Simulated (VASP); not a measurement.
# LaTiO3 (Pm-3m) in VASP: single point with r2SCAN+U

Aim: the single point of LaTiO3 with r2SCAN+U.

All numbers are computed with VASP 6.6.1; they aren't measurements. Logs are shortened: lines on timing, memory, paths and dates and some standing lists are left out, and cuts for length are marked.

**1. The cell of the first run**

It takes space group Pm-3m (No. 221, cubic). The conventional cell has a = 3.920 Å, b = 3.920 Å, c = 3.920 Å, α = 90.00°, β = 90.00°, γ = 90.00°. La (site symmetry m-3m) has 12 O at 2.77 Å and 8 Ti at 3.39 Å within 3.7 Å. Within 2.6 Å of Ti (site symmetry m-3m) lie 6 O at 1.96 Å. Within 2.6 Å of O (site symmetry 4/mmm) lie 2 Ti at 1.96 Å.

**2. Single point, r2SCAN+U, collinear spin**

POSCAR reads:

```
LaTiO3
1.0
    3.9200046000      0.0000000000      0.0000000000
    0.0000000000      3.9200046000      0.0000000000
    0.0000000000      0.0000000000      3.9200046000
La Ti O
1 1 3
Direct
    0.0000000000      0.0000000000      0.0000000000
    0.5000000000      0.5000000000      0.5000000000
    0.0000000000      0.5000000000      0.5000000000
    0.5000000000      0.5000000000      0.0000000000
    0.5000000000      0.0000000000      0.5000000000
```

INCAR.step1 reads:

```
SYSTEM = LaTiO3
PREC = Accurate ; ENCUT = 1480
ISMEAR = 0 ; SIGMA = 0.05
LREAL = .False. ; LASPH = .True.
NELM = 200 ; ISPIN = 2
MAGMOM = 0.1 0.46 -0.01 -0.01 -0.01 ; LMAXMIX = 6
LDAU = .True. ; LDAUTYPE = 2
LDAUL = -1 2 -1 ; LDAUU = 0 1 0
LDAUJ = 0 0 0 ; NBANDS = 32
GGA = PE ; ALGO = Normal
EDIFF = 1E-5 ; LWAVE = .True.
LCHARG = .False. ; GGA_COMPAT = .False.
```

INCAR.step2 reads:

```
SYSTEM = LaTiO3
PREC = Accurate ; ENCUT = 1480
EDIFF = 1E-6 ; ISMEAR = 0
SIGMA = 0.05 ; LREAL = .False.
LASPH = .True. ; NELM = 200
ALGO = Normal ; ISIF = 2
LWAVE = .False. ; LCHARG = .False.
ISPIN = 2 ; MAGMOM = 0.1 0.46 -0.01 -0.01 -0.01
LORBIT = 11 ; LMAXMIX = 6
LDAU = .True. ; LDAUTYPE = 2
LDAUL = -1 2 -1 ; LDAUU = 0 1 0
LDAUJ = 0 0 0 ; LDAUPRINT = 1
METAGGA = R2SCAN ; LMIXTAU = .True.
NBANDS = 32 ; ISTART = 1
GGA_COMPAT = .False.
```

KPOINTS reads:

```
Automatic mesh
0
Gamma
  5 5 5
  0 0 0
```

Potentials or basis: VASP PAW PBE potentials, release 64 (La, Ti_sv, O_h).

The run is started by

```console
$ cat potpaw_PBE.64/La/POTCAR potpaw_PBE.64/Ti_sv/POTCAR potpaw_PBE.64/O_h/POTCAR > POTCAR
$ cp INCAR.step1 INCAR
$ mpirun -np 1 vasp_std > vasp.out
$ cp INCAR.step2 INCAR
$ mpirun -np 1 vasp_std > vasp.out
```

OUTCAR:

```text
SYSTEM = LaTiO3
   PREC = Accurate
   ENCUT = 1480
   EDIFF = 1E-6
   ISMEAR = 0
   LREAL = .False.
   LASPH = .True.
   NELM = 200
   ISIF = 2
   ISPIN = 2
   LORBIT = 11
   METAGGA = R2SCAN
   ISTART = 1

 ion  position               nearest neighbor table
   1  0.000  0.000  0.000-
   2  0.500  0.500  0.500-   3 1.96   4 1.96   5 1.96   4 1.96   5 1.96   3 1.96
   3  0.000  0.500  0.500-   2 1.96   2 1.96
   4  0.500  0.500  0.000-   2 1.96   2 1.96
   5  0.500  0.000  0.500-   2 1.96   2 1.96

  LATTYP: Found a simple cubic cell.
 ALAT       =     3.9200046000

  Lattice vectors:

 A1 = (   3.9200046000,   0.0000000000,   0.0000000000)
 A2 = (   0.0000000000,   3.9200046000,   0.0000000000)
 A3 = (   0.0000000000,   0.0000000000,   3.9200046000)

Analysis of symmetry for initial positions (statically):
=====================================================================
 Subroutine PRICEL returns:
 Original cell was already a primitive cell.

 Routine SETGRP: Setting up the symmetry group for a
 simple cubic supercell.

 Subroutine GETGRP returns: Found 48 space group operations
 (whereof 48 operations were pure point group operations)
 out of a pool of 48 trial point group operations.

The static configuration has the point symmetry O_h .

Analysis of symmetry for dynamics (positions and initial velocities):
=====================================================================
 Subroutine PRICEL returns:
 Original cell was already a primitive cell.

 Routine SETGRP: Setting up the symmetry group for a
 simple cubic supercell.

 Subroutine GETGRP returns: Found 48 space group operations
 (whereof 48 operations were pure point group operations)
 out of a pool of 48 trial point group operations.

The dynamic configuration has the point symmetry O_h .

Analysis of structural, dynamic, and magnetic symmetry:
=====================================================================
 Subroutine PRICEL returns:
 Original cell was already a primitive cell.
[... 171 lines left out ...]
  o =  0.2593  v =  1.0000  0.0000  0.0000  0.0000  0.0000  0.0000  0.0000  0.0000  0.0000  0.0000      0.0000  0.0000  0.0000  0.0000  0.0000  0.0000  0.0000  0.0000  0.0000  0.0000
  o =  0.2593  v =  0.0000 -0.6419  0.0000  0.7668 -0.0000  0.0000  0.0000  0.0000  0.0000  0.0000      0.0000  0.0000  0.0000  0.0000  0.0000  0.0000  0.0000  0.0000  0.0000  0.0000
  o =  0.2593  v =  0.0000  0.7668 -0.0000  0.6419 -0.0000  0.0000  0.0000  0.0000  0.0000  0.0000      0.0000  0.0000  0.0000  0.0000  0.0000  0.0000  0.0000  0.0000  0.0000  0.0000

 number of electron      40.9999996 magnetization       0.7282312

 Free energy of the ion-electron system (eV)
  ---------------------------------------------------
  ext. energy  EPLUGINS =         0.00000000
  ---------------------------------------------------
  free energy    TOTEN  =       -77.38174473 eV

  energy without entropy =      -77.38085688  energy(sigma->0) =      -77.38130080

 E-fermi :  11.5431     XC(G=0): -12.3885

 val. band max:       11.4434536578   @ k =   0.4000   0.0000   0.0000
 cond. band min:      11.5540745942   @ k =   0.2000   0.2000   0.2000
 fundamental gap:      0.1106209363
 Fermi energy:        11.5431032783

 spin component 1

 k-point     1 :       0.0000    0.0000    0.0000
  band No.  band energies     occupation
      1     -49.6638      1.00000
      2     -24.9591      1.00000
      3     -24.9591      1.00000
      4     -24.9591      1.00000
      5     -23.9974      1.00000
      6     -10.7488      1.00000
[... 339 lines left out ...]
     31      13.9182      0.00000
     32      13.9205      0.00000
 Fermi energy:        11.5431032783

 spin component 2

 k-point     1 :       0.0000    0.0000    0.0000
  band No.  band energies     occupation
      1     -48.9860      1.00000
      2     -24.2877      1.00000
      3     -24.2877      1.00000
      4     -24.2877      1.00000
      5     -23.9362      1.00000
      6     -10.7391      1.00000
[... 339 lines left out ...]
     31      14.3929      0.00000
     32      14.3929      0.00000

------------------------ aborting loop because EDIFF is reached ----------------------------------------

  FORCE on cell =-STRESS in cart. coord.  units (eV):
  Direction    XX          YY          ZZ          XY          YZ          ZX
  --------------------------------------------------------------------------------------
  -------------------------------------------------------------------------------------
  Total        1.5788693      1.5788693      1.5788693     -0.0000000      0.0000000     -0.0000000
  in kB       41.9949459     41.9949459     41.9949459     -0.0000000      0.0000000     -0.0000000
  external PRESSURE =      41.9949459 kB  Pullay stress =       0.0000000 kB

 VOLUME and BASIS-vectors are now :
 -----------------------------------------------------------------------------
  energy-cutoff  :     1480.00
  volume of cell :       60.24
      direct lattice vectors                 reciprocal lattice vectors
     3.920004600  0.000000000  0.000000000     0.255101741  0.000000000  0.000000000
     0.000000000  3.920004600  0.000000000     0.000000000  0.255101741  0.000000000
     0.000000000  0.000000000  3.920004600     0.000000000  0.000000000  0.255101741

 POSITION                                       TOTAL-FORCE (eV/Angst)
 -----------------------------------------------------------------------------------
      0.00000      0.00000      0.00000         0.000000      0.000000      0.000000
      1.96000      1.96000      1.96000         0.000000      0.000000      0.000000
      0.00000      1.96000      1.96000         0.000000      0.000000      0.000000
      1.96000      1.96000      0.00000         0.000000      0.000000      0.000000
      1.96000      0.00000      1.96000         0.000000      0.000000      0.000000
 -----------------------------------------------------------------------------------
    total drift:                               -0.000000      0.000000      0.000000

  FREE ENERGIE OF THE ION-ELECTRON SYSTEM (eV)
  ---------------------------------------------------
  free  energy   TOTEN  =       -77.3817447270 eV

  energy  without entropy=      -77.3808568796  energy(sigma->0) =      -77.38130080

 total charge

# of ion       s       p       d       f       tot
--------------------------------------------------
    1        1.975   5.709   0.489   0.223   8.396
    2        2.212   6.296   1.878   0.000  10.386
    3        1.043   2.354   0.000   0.000   3.397
    4        1.043   2.354   0.000   0.000   3.397
    5        1.043   2.354   0.000   0.000   3.397
--------------------------------------------------
tot          7.317  19.067   2.368   0.223  28.974

 magnetization (x)

# of ion       s       p       d       f       tot
--------------------------------------------------
    1       -0.000  -0.002   0.053   0.058   0.109
    2        0.005   0.005   0.510   0.000   0.520
    3       -0.000  -0.009   0.000   0.000  -0.009
    4       -0.000  -0.009   0.000   0.000  -0.009
    5       -0.000  -0.009   0.000   0.000  -0.009
--------------------------------------------------
tot          0.004  -0.023   0.563   0.058   0.602
```

Run time: 15 min. Hardware: 1 thread of Intel Xeon Platinum 8488C (Sapphire Rapids), shared host; peak memory 0.63 GiB.

What came out:

```
Free energy                                           : -77.3817 eV
Pressure                                              : 4.2 GPa
Net moment                                            : 0.73 μB per cell
Site moments                                          : La +0.11; Ti +0.52; O -0.01 μB
Valence electrons inside the program's atomic spheres : La 8.40; Ti 10.39; O 3.40
```

Eigenvalues of the final occupation matrices:
```tsv
site	spin	trace	eigenvalues
site 2 d	1	1.21	0.22 0.22 0.26 0.26 0.26
site 2 d	2	0.70	0.09 0.09 0.09 0.21 0.21
```

Caveat: the cell stands under pressure; a moment this small can come from the mesh or the smearing; the PAW data sets were made with another functional, which shifts forces and pressure a little; spin-orbit coupling is left out, which moves the levels of the heavy elements.
